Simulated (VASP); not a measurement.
Method: LDA (Ceperley-Alder, Perdew-Zunger), VASP's LDA PAW potentials (set 64) (plane waves; VASP).

Input for VASP

File POSCAR:
```
Bi
1
    3.7685547354    -2.1641331075    -0.0645400954
    3.7685547354     2.1641331075    -0.0645400954
    2.5866969730     0.0000000000     3.4926553469
Bi
2
Direct
  0.2440852847   0.2440852847   0.2440852848
  0.7559147153   0.7559147153   0.7559147152
```

### KPOINTS
```
Automatic mesh
0
Gamma
10 10 10
0 0 0
```

### INCAR
```
ALGO = Normal
EDIFF = 1E-6
EDIFFG = -0.02
ENCUT = 500
IBRION = 2
ISIF = 3
ISMEAR = 1
LASPH = .TRUE.
LCHARG = .FALSE.
LMAXMIX = 4
LREAL = .FALSE.
LWAVE = .FALSE.
NELM = 100
NSW = 40
PREC = Accurate
PSTRESS = 200
SIGMA = 0.1
SYSTEM = Bi
```

POTCAR, in this order: Bi_d (LDA.64 set). Program: vasp_std.

Output

**OSZICAR**
```
...
       N       E                     dE             d eps       ncg     rms          rms(c)
DAV:   1    -0.208613177713E+02   -0.14478E+02   -0.43332E+02  4897   0.453E+02    0.182E+01
DAV:   2    -0.108279027346E+02    0.10033E+02   -0.21698E+01  4945   0.789E+01    0.792E+00
DAV:   3    -0.849795100701E+01    0.23300E+01   -0.11636E+01  5736   0.508E+01    0.133E+00
DAV:   4    -0.849011201339E+01    0.78390E-02   -0.49985E-01  5911   0.928E+00    0.390E-01
DAV:   5    -0.848929539234E+01    0.81662E-03   -0.88768E-02  5765   0.435E+00    0.294E-01
DAV:   6    -0.848511164487E+01    0.41837E-02   -0.16420E-02  5661   0.216E+00    0.739E-02
DAV:   7    -0.848476842182E+01    0.34322E-03   -0.20089E-03  6092   0.562E-01    0.998E-03
DAV:   8    -0.848477701468E+01   -0.85929E-05   -0.67136E-05  5490   0.693E-02    0.442E-03
DAV:   9    -0.848477675889E+01    0.25579E-06   -0.52702E-06  5245   0.298E-02
   3 F= -.18287465E+01 E0= -.18283866E+01  d E =-.155410E+00
       N       E                     dE             d eps       ncg     rms          rms(c)
DAV:   1    -0.846195537965E+01    0.22822E-01   -0.23614E-01  4861   0.840E+00    0.485E-01
DAV:   2    -0.845472520938E+01    0.72302E-02   -0.13471E-02  4847   0.209E+00    0.197E-01
DAV:   3    -0.845339263026E+01    0.13326E-02   -0.58958E-03  5826   0.127E+00    0.212E-02
DAV:   4    -0.845339944320E+01   -0.68129E-05   -0.15147E-04  4534   0.138E-01    0.996E-03
DAV:   5    -0.845340654260E+01   -0.70994E-05   -0.42883E-05  5634   0.693E-02    0.743E-03
DAV:   6    -0.845340506912E+01    0.14735E-05   -0.39757E-06  4561   0.328E-02    0.139E-03
DAV:   7    -0.845340514403E+01   -0.74911E-07   -0.41562E-07  2417   0.495E-03
   4 F= -.18294743E+01 E0= -.18291240E+01  d E =-.156138E+00
       N       E                     dE             d eps       ncg     rms          rms(c)
DAV:   1    -0.844322934141E+01    0.10176E-01   -0.29204E-02  4867   0.297E+00    0.170E-01
DAV:   2    -0.844233995834E+01    0.88938E-03   -0.16543E-03  4858   0.733E-01    0.691E-02
DAV:   3    -0.844217507350E+01    0.16488E-03   -0.72930E-04  5824   0.445E-01    0.754E-03
DAV:   4    -0.844217589871E+01   -0.82521E-06   -0.18993E-05  4552   0.489E-02    0.351E-03
DAV:   5    -0.844217675683E+01   -0.85813E-06   -0.52891E-06  4772   0.248E-02
   5 F= -.18294753E+01 E0= -.18291288E+01  d E =-.156139E+00
       N       E                     dE             d eps       ncg     rms          rms(c)
DAV:   1    -0.842874044279E+01    0.13435E-01   -0.21011E+00  4924   0.102E+01    0.210E-01
DAV:   2    -0.843613656170E+01   -0.73961E-02   -0.84288E-02  6335   0.299E+00    0.157E-01
DAV:   3    -0.843546331882E+01    0.67324E-03   -0.18136E-03  5402   0.624E-01    0.662E-02
DAV:   4    -0.843534933281E+01    0.11399E-03   -0.67710E-04  5792   0.411E-01    0.199E-02
DAV:   5    -0.843534762348E+01    0.17093E-05   -0.75988E-05  4899   0.112E-01    0.501E-03
DAV:   6    -0.843534801382E+01   -0.39034E-06   -0.26536E-06  3538   0.194E-02
   6 F= -.18360687E+01 E0= -.18359045E+01  d E =-.659344E-02
       N       E                     dE             d eps       ncg     rms          rms(c)
DAV:   1    -0.835167214979E+01    0.83675E-01   -0.18741E+01  4930   0.298E+01    0.565E-01
DAV:   2    -0.841467277260E+01   -0.63001E-01   -0.70180E-01  6421   0.981E+00    0.519E-01
DAV:   3    -0.841018147619E+01    0.44913E-02   -0.75663E-03  5071   0.114E+00    0.362E-01
DAV:   4    -0.840600736045E+01    0.41741E-02   -0.18243E-02  5850   0.234E+00    0.662E-02
DAV:   5    -0.840603998512E+01   -0.32625E-04   -0.10837E-03  4654   0.395E-01    0.387E-02
DAV:   6    -0.840601969434E+01    0.20291E-04   -0.13988E-04  5860   0.170E-01    0.103E-02
DAV:   7    -0.840602061052E+01   -0.91618E-06   -0.64089E-06  4874   0.261E-02
   7 F= -.18470228E+01 E0= -.18470436E+01  d E =-.175475E-01
       N       E                     dE             d eps       ncg     rms          rms(c)
DAV:   1    -0.864641126557E+01   -0.24039E+00   -0.39455E+00  4855   0.339E+01    0.186E+00
DAV:   2    -0.854475785552E+01    0.10165E+00   -0.23875E-01  4884   0.820E+00    0.765E-01
DAV:   3    -0.852491758218E+01    0.19840E-01   -0.95940E-02  5813   0.490E+00    0.968E-02
DAV:   4    -0.852504700320E+01   -0.12942E-03   -0.34453E-03  4744   0.652E-01    0.399E-02
DAV:   5    -0.852511973468E+01   -0.72731E-04   -0.66974E-04  5733   0.337E-01    0.319E-02
DAV:   6    -0.852510167175E+01    0.18063E-04   -0.84125E-05  6352   0.142E-01    0.378E-03
DAV:   7    -0.852510181106E+01   -0.13931E-06   -0.27761E-06  3893   0.171E-02
   8 F= -.18429921E+01 E0= -.18430112E+01  d E =0.403067E-02
       N       E                     dE             d eps       ncg     rms          rms(c)
DAV:   1    -0.850626330974E+01    0.18838E-01   -0.21389E+00  4849   0.240E+01    0.141E+00
DAV:   2    -0.844804675859E+01    0.58217E-01   -0.13770E-01  4860   0.616E+00    0.571E-01
DAV:   3    -0.843719934585E+01    0.10847E-01   -0.51131E-02  5812   0.363E+00    0.670E-02
DAV:   4    -0.843729240836E+01   -0.93063E-04   -0.17932E-03  4681   0.441E-01    0.306E-02
DAV:   5    -0.843734614290E+01   -0.53735E-04   -0.34295E-04  5678   0.217E-01    0.218E-02
DAV:   6    -0.843733964431E+01    0.64986E-05   -0.35207E-05  6530   0.871E-02    0.289E-03
DAV:   7    -0.843733961785E+01    0.26454E-07   -0.87305E-07  2613   0.113E-02
   9 F= -.18475572E+01 E0= -.18475797E+01  d E =-.534379E-03
       N       E                     dE             d eps       ncg     rms          rms(c)
DAV:   1    -0.843795929086E+01   -0.61965E-03   -0.10248E-04  4840   0.170E-01    0.939E-03
DAV:   2    -0.843795665392E+01    0.26369E-05   -0.59802E-06  4250   0.416E-02    0.379E-03
DAV:   3    -0.843795612578E+01    0.52814E-06   -0.20803E-06  2379   0.249E-02
  10 F= -.18475570E+01 E0= -.18475795E+01  d E =-.534237E-03
       N       E                     dE             d eps       ncg     rms          rms(c)
DAV:   1    -0.843790826161E+01    0.48392E-04   -0.48106E-02  4993   0.171E+00    0.124E-01
DAV:   2    -0.843773855986E+01    0.16970E-03   -0.23780E-03  6501   0.700E-01    0.785E-02
DAV:   3    -0.843752226339E+01    0.21630E-03   -0.35892E-04  6450   0.443E-01    0.738E-03
DAV:   4    -0.843753305117E+01   -0.10788E-04   -0.12772E-04  4717   0.148E-01    0.384E-03
DAV:   5    -0.843753317159E+01   -0.12043E-06   -0.38889E-06  4400   0.251E-02
  11 F= -.18477093E+01 E0= -.18477576E+01  d E =-.152243E-03
       N       E                     dE             d eps       ncg     rms          rms(c)
DAV:   1    -0.843949044614E+01   -0.19574E-02   -0.43191E-01  4973   0.511E+00    0.372E-01
DAV:   2    -0.843798105147E+01    0.15094E-02   -0.21365E-02  6437   0.202E+00    0.235E-01
DAV:   3    -0.843603976794E+01    0.19413E-02   -0.32411E-03  6237   0.129E+00    0.213E-02
DAV:   4    -0.843613258335E+01   -0.92815E-04   -0.10963E-03  4714   0.432E-01    0.112E-02
DAV:   5    -0.843613391989E+01   -0.13365E-05   -0.36498E-05  6138   0.737E-02    0.433E-03
DAV:   6    -0.843613368266E+01    0.23723E-06   -0.78531E-07  2452   0.242E-02
  12 F= -.18481692E+01 E0= -.18482993E+01  d E =-.612194E-03
       N       E                     dE             d eps       ncg     rms          rms(c)
DAV:   1    -0.844510113976E+01   -0.89672E-02   -0.17232E+00  4966   0.102E+01    0.743E-01
DAV:   2    -0.843922314412E+01    0.58780E-02   -0.85636E-02  6218   0.388E+00    0.471E-01
DAV:   3    -0.843158720368E+01    0.76359E-02   -0.13318E-02  6110   0.246E+00    0.414E-02
DAV:   4    -0.843191479367E+01   -0.32759E-03   -0.39086E-03  4714   0.816E-01    0.213E-02
DAV:   5    -0.843192086925E+01   -0.60756E-05   -0.14036E-04  6049   0.142E-01    0.857E-03
DAV:   6    -0.843192008523E+01    0.78402E-06   -0.44615E-06  4699   0.461E-02
  13 F= -.18482797E+01 E0= -.18483723E+01  d E =-.722642E-03
```

File OUTCAR:
```
------------------------ aborting loop because EDIFF is reached ----------------------------------------
  FORCE on cell =-STRESS in cart. coord.  units (eV):
  Direction    XX          YY          ZZ          XY          YZ          ZX
  --------------------------------------------------------------------------------------
  Total        6.6205391      6.5696882      6.5753521      0.0000000      0.0000000      0.0168628
  in kB      201.1209214    199.5761562    199.7482140      0.0000000      0.0000000      0.5122641
  external PRESSURE =       0.1484306 kB  Pullay stress =     200.0000000 kB
  volume of cell :       52.74
      direct lattice vectors                 reciprocal lattice vectors
     3.591848802 -2.123097068 -0.098292543     0.136524542 -0.235505012 -0.097916750
     3.591848802  2.123097068 -0.098292543     0.136524542  0.235505012 -0.097916750
     2.432393484  0.000000000  3.391466786     0.007913593 -0.000000000  0.289181964
 POSITION                                       TOTAL-FORCE (eV/Angst)
 -----------------------------------------------------------------------------------
      2.40516      0.00000      0.79910        -0.004553     -0.000000     -0.001513
      7.21094      0.00000      2.39578         0.004553      0.000000      0.001513
 -----------------------------------------------------------------------------------
    total drift:                                0.000000     -0.000000      0.000000
  FREE ENERGIE OF THE ION-ELECTRON SYSTEM (eV)
  ---------------------------------------------------
  free  energy   TOTEN  =        -8.4319200852 eV

  energy  without entropy=       -8.4321981112  energy(sigma->0) =       -8.43201276
  enthalpy is  TOTEN    =        -1.8482796644 eV   P V=        6.5836404209

 reached required accuracy - stopping structural energy minimisation
```
(Selected blocks of OUTCAR.)

**CONTCAR**
```
Bi
   1.00000000000000
     3.5918488019049546   -2.1230970681110990   -0.0982925434997527
     3.5918488019049546    2.1230970681110990   -0.0982925434997526
     2.4323934839013468    0.0000000000000002    3.3914667860723839
  Bi
     2
Direct
     0.2501177907101285    0.2501177907101285    0.2501177920169179
     0.7498822092898716    0.7498822092898716    0.7498822079830821
```

Energy and stress use the plane-wave basis of the starting cell.

The run starts from Bi in the A7 structure and relaxes it under an external pressure of 20 GPa, without spin–orbit coupling. The atoms end almost at 1/4 and 3/4 of the cell's diagonal, so the pairing of layers that marks A7 is all but gone. The cell is hypothetical at this pressure, where real bismuth is body-centred cubic. Symmetry was kept, so distortions that lower it aren't found.
